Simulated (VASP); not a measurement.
# MgS in VASP: how settings move the PBE single point, part 2 of 2

The system is MgS built on the zincblende prototype, a generated structure that needn't be the ground state.

VASP 6.6.1, plane waves, PAW; reference level PBE. The steps go on from the part before.

### Step 5. Altered input 3

The input, INCAR:

```
ENCUT = 520.000000
SIGMA = 0.020000
EDIFF = 1.00e-07
PREC = Accurate
IBRION = -1
ISIF = 2
ISMEAR = -1
NBANDS = 11
NSW = 0
LASPH = .TRUE.
LCHARG = .FALSE.
LWAVE = .FALSE.
LREAL = .FALSE.
METAGGA = SCAN
NELM = 65
```

The input, KPOINTS:

```
KPOINTS created by Atomic Simulation Environment
0
Gamma
12 12 12
0 0 0
```

The input, POSCAR:

```
Mg S
 1.0000000000000000
    -0.0094362561000000    2.8214405849999999    2.8214405849999999
     2.8214405849999999   -0.0094362561000000    2.8214405849999999
     2.8214405849999999    2.8214405849999999   -0.0094362561000000
 Mg  S
   1   1
Cartesian
 -0.0017857469557495 -0.0017857469557495 -0.0017857469557495
  1.4101469754307498  1.4101469754307496  1.4101469754307496
```

Started as:

```sh
mpirun -np 1 vasp_std
```

Standard output, without the iteration lines:

```text
POSCAR found type information on POSCAR MgS
 POSCAR found :  2 types and       2 ions
 -----------------------------------------------------------------------------
|                                                                             |
|                                                                             |
|     You enforced a specific xc type in the INCAR file but a different       |
|     I HOPE YOU KNOW WHAT YOU ARE DOING!                                     |
|                                                                             |
 -----------------------------------------------------------------------------

 LDA part: xc-table for (None), standard interpolation
 POSCAR, INCAR and KPOINTS ok, starting setup
 FFT: planning ... GRIDC
 FFT: planning ... GRID_SOFT
 FFT: planning ... GRID
 WAVECAR not read
 entering main loop
```

OSZICAR:

```text
N       E                     dE             d eps       ncg     rms          rms(c)
DAV:   1     0.147930834482E+02    0.14793E+02   -0.34835E+03  4262   0.590E+02
DAV:   2    -0.177070158352E+02   -0.32500E+02   -0.31055E+02  5001   0.103E+02
DAV:   3    -0.197019940682E+02   -0.19950E+01   -0.19915E+01  5114   0.275E+01
DAV:   4    -0.197177561035E+02   -0.15762E-01   -0.15760E-01  4986   0.297E+00
DAV:   5    -0.197179477361E+02   -0.19163E-03   -0.19163E-03  5208   0.322E-01    0.437E+00
DAV:   6    -0.178555531224E+02    0.18624E+01   -0.12573E+00  4491   0.551E+00    0.415E+00
DAV:   7    -0.178802434698E+02   -0.24690E-01   -0.28759E-01  4698   0.290E+00    0.288E+00
DAV:   8    -0.178959225434E+02   -0.15679E-01   -0.19463E-02  4404   0.128E+00    0.475E-01
DAV:   9    -0.178956393864E+02    0.28316E-03   -0.86018E-04  5086   0.182E-01    0.111E-01
DAV:  10    -0.178956423003E+02   -0.29139E-05   -0.28270E-04  4452   0.165E-01    0.131E-01
DAV:  11    -0.178956370875E+02    0.52128E-05   -0.10009E-05  4954   0.214E-02    0.135E-02
DAV:  12    -0.178956380047E+02   -0.91722E-06   -0.37079E-07  4909   0.521E-03    0.347E-03
DAV:  13    -0.178956377646E+02    0.24012E-06   -0.66121E-08  4870   0.248E-03    0.429E-04
DAV:  14    -0.178956378915E+02   -0.12689E-06   -0.40057E-09  2574   0.367E-04    0.508E-04
DAV:  15    -0.178956379151E+02   -0.23590E-07   -0.44267E-10  2373   0.200E-04
   1 F= -.17895638E+02 E0= -.17895638E+02  d E =-.330310E-10
```

OUTCAR, selected sections:

```text
k-points           NKPTS =    189   k-points in BZ     NKDIM =    189   number of bands    NBANDS=     11

   NELECT =       8.0000    total number of electrons

   dimension x,y,z NGX =    30 NGY =   30 NGZ =   30
   dimension x,y,z NGXF=    60 NGYF=   60 NGZF=   60

  energy-cutoff  :      520.00
  volume of cell :       45.15
      direct lattice vectors                 reciprocal lattice vectors
    -0.009436256  2.821440585  2.821440585    -0.176327868  0.176919573  0.176919573
     2.821440585 -0.009436256  2.821440585     0.176919573 -0.176327868  0.176919573
     2.821440585  2.821440585 -0.009436256     0.176919573  0.176919573 -0.176327868

 k-points in reciprocal lattice and weights: KPOINTS created by Atomic Simulation Env
   0.00000000  0.00000000  0.00000000       0.001
   0.08333333 -0.00000000 -0.00000000       0.003
   0.16666667  0.00000000 -0.00000000       0.003
   0.25000000  0.00000000  0.00000000       0.003
   0.33333333  0.00000000  0.00000000       0.003
   0.41666667  0.00000000  0.00000000       0.003
   0.50000000  0.00000000  0.00000000       0.002
   0.08333333  0.08333333 -0.00000000       0.003
[... 181 more k-points ...]

 E-fermi :   1.1643

 k-point     1 :       0.0000    0.0000    0.0000
  band No.  band energies     occupation
      1     -10.9979      2.00000
      2       0.7676      2.00000
      3       0.7676      2.00000
      4       0.7980      2.00000
      5       4.9213      0.00000
      6       9.3710      0.00000
      7       9.3710      0.00000
      8       9.4397      0.00000
      9      12.2871      0.00000
     10      12.2871      0.00000
     11      15.4430      0.00000

 k-point     2 :       0.0833   -0.0000   -0.0000
  band No.  band energies     occupation
      1     -10.9572      2.00000
      2       0.4472      2.00000
      3       0.7433      2.00000
      4       0.7698      2.00000
      5       5.2435      0.00000
      6       9.2794      0.00000
      7       9.4644      0.00000
      8       9.5259      0.00000
      9      12.0174      0.00000
     10      12.0246      0.00000
     11      15.0389      0.00000

 k-point     3 :       0.1667    0.0000   -0.0000
  band No.  band energies     occupation
      1     -10.8424      2.00000
      2      -0.2767      2.00000
      3       0.6789      2.00000
      4       0.7033      2.00000
      5       5.9089      0.00000
      6       9.1373      0.00000
      7       9.6315      0.00000
      8       9.6858      0.00000
      9      11.6718      0.00000
     10      11.6965      0.00000
     11      14.3334      0.00000

 k-point     4 :       0.2500    0.0000    0.0000
  band No.  band energies     occupation
      1     -10.6758      2.00000
      2      -1.0740      2.00000
      3       0.5956      2.00000
      4       0.6173      2.00000
      5       6.4349      0.00000
      6       9.2386      0.00000
      7       9.5743      0.00000
      8       9.6162      0.00000
      9      11.8748      0.00000
     10      11.9233      0.00000
     11      13.8051      0.00000

[... the tables of k-points 5 to 189 left out ...]

  Total       -0.0966134     -0.0966134     -0.0966134      0.0307809      0.0307809      0.0307809
  in kB       -3.4287184     -3.4287184     -3.4287184      1.0923852      1.0923852      1.0923852
  external PRESSURE =      -3.4287184 kB  Pullay stress =       0.0000000 kB

 POSITION                                       TOTAL-FORCE (eV/Angst)
 -----------------------------------------------------------------------------------
      5.63166      5.63166      5.63166         0.000224      0.000224      0.000224
      1.41015      1.41015      1.41015        -0.000224     -0.000224     -0.000224
 -----------------------------------------------------------------------------------
    total drift:                                0.000272      0.000272      0.000272

  FREE ENERGIE OF THE ION-ELECTRON SYSTEM (eV)
  ---------------------------------------------------
  free  energy   TOTEN  =       -17.8956379151 eV

  energy  without entropy=      -17.8956379151  energy(sigma->0) =      -17.89563792
```

Run time: 4.4 min. Hardware: 1 MPI rank of Intel Xeon Platinum 8488C, shared host; peak memory 0.24 GiB.

Changed: METAGGA = SCAN, NELM = 65, mesh 12×12×12. VASP runs to the end. Its total energy is on another scale than the reference's; the pressure goes from 1.2 to -0.3 GPa, the gap on the mesh goes from 3.46 to 4.12 eV. The functional is now SCAN, on datasets made with PBE.

### Step 6. Altered input 4

The input, INCAR:

```
ENCUT = 520.000000
SIGMA = 0.020000
EDIFF = 1.00e-07
GGA = PE
PREC = Accurate
IBRION = -1
ISIF = 2
ISMEAR = -1
NBANDS = 11
NSW = 0
LASPH = .TRUE.
LCHARG = .FALSE.
LWAVE = .FALSE.
LREAL = .FALSE.
NELM = 98
```

The input, KPOINTS:

```
KPOINTS created by Atomic Simulation Environment
0
Gamma
8 8 8
0 0 0
```

The input, POSCAR:

```
Mg S
 1.0000000000000000
     2.8214410000000001   -0.0094360000000000    2.8214410000000001
    -0.0094360000000000    2.8214410000000001    2.8214410000000001
     2.8214410000000001    2.8214410000000001   -0.0094360000000000
 Mg  S
   1   1
Cartesian
 -0.0017857473000326 -0.0017857473000326 -0.0017857473000326
  1.4101472473000329  1.4101472473000329  1.4101472473000329
```

Started as:

```sh
mpirun -np 1 vasp_std
```

Printed to the terminal (iteration lines stand in OSZICAR):

```text
-----------------------------------------------------------------------------
|                                                                             |
|     EEEEEEE  RRRRRR   RRRRRR   OOOOOOO  RRRRRR      ###     ###     ###     |
|     E        R     R  R     R  O     O  R     R     ###     ###     ###     |
|     E        R     R  R     R  O     O  R     R     ###     ###     ###     |
|     EEEEE    RRRRRR   RRRRRR   O     O  RRRRRR       #       #       #      |
|     E        R   R    R   R    O     O  R   R                               |
|     E        R    R   R    R   O     O  R    R      ###     ###     ###     |
|     EEEEEEE  R     R  R     R  OOOOOOO  R     R     ###     ###     ###     |
|                                                                             |
|     ERROR: the triple product of the basis vectors is negative exchange     |
|     two basis vectors                                                       |
|                                                                             |
|       ---->  I REFUSE TO CONTINUE WITH THIS SICK JOB ... BYE!!! <----       |
|                                                                             |
 -----------------------------------------------------------------------------

1
```

Wall time 0.8 s (1 MPI rank of Intel Xeon Platinum 8488C, shared host).

Changed: another POSCAR. Nothing is computed: VASP stops while setting up. Its message: «ERROR: the triple product of the basis vectors is negative exchange two basis vectors ---->  I REFUSE TO CONTINUE WITH THIS SICK JOB ... BYE!!! <----
»

The three cell vectors form a left-handed set: their triple product is negative.

Fix: swap two vectors, with the matching coordinates.

### Step 7. Comparison

What follows sums up all 2 parts.

| run | changed | ending | energy change (meV/atom) | pressure (GPa) | gap on the mesh (eV; negative: overlap) | electronic steps | time | usable |
| --- | --- | --- | --- | --- | --- | --- | --- | --- |
| ref. | – | converged | 0 | 1.2 | 3.46 | 13 | 25 s | yes |
| 1 | IVDW = 10, ALGO = Conjugate, NELM = 62 | converged | – | -0.2 | 3.46 | 15 | 27 s | yes |
| 2 | ISYM = 1, IVDW = 10, NELM = 98 | converged | – | -0.2 | 3.46 | 13 | 28 s | yes |
| 3 | METAGGA = SCAN, NELM = 65, mesh 12×12×12 | converged | – | -0.3 | 4.12 | 15 | 4.4 min | yes |
| 4 | another POSCAR | refused | – | – | – | – | 0.8 s | no |

What this shows: Of 4 altered inputs, 1 gave no result, 3 gave usable results.
